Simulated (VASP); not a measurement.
Here is the system:

```
MgSe
1.0
    0.00000     2.73241     2.73241
    2.73241     0.00000     2.73241
    2.73241     2.73241     0.00000
Mg Se
1 1
Direct
  0.00000   0.00000   0.00000
  0.50000   0.50000   0.50000
```

The numbers are results of r2SCAN meta-GGA, VASP's PBE PAW potentials (set 64) (plane waves; VASP), not measurements. Numerical set-up: 400 eV cut-off, 11×11×11 Γ-centred mesh, Gaussian smearing of 0.010 eV, potentials Mg Se.

Q: What does the run give for the energy per atom (σ→0)?

A: 
The energy per atom (σ→0) is -10.689 eV/atom.

Total energies compare only between runs with the same potentials, cut-off and functional.

The compound is MgSe in the rock salt structure. It was relaxed first.
